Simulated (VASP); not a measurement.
Here is the system:

```
K2S
1.0
    0.00000     3.62432     3.62432
    3.62432     0.00000     3.62432
    3.62432     3.62432     0.00000
K S
2 1
Cartesian
  1.81216   1.81216   1.81216
  5.43647   5.43647   5.43647
  0.00000   0.00000   0.00000
```

The numbers are results of MS2 meta-GGA, VASP's PBE PAW potentials (set 64) (plane waves; VASP 6.6.1), not measurements. Settings: 520 eV cut-off, 5×5×5 Γ-centred mesh, Gaussian smearing of 0.050 eV, potentials K_sv S.

Task: Give the stress tensor in GPa (positive for a compressed cell).

Result: 
```
1.55  0.00  0.00
0.00  1.55  0.00
0.00  0.00  1.55
```
The pressure is its mean diagonal, 1.55 GPa.

The compound is K2S in the antifluorite structure. This cell is one point of a volume scan, at 0.94 of the reference volume.
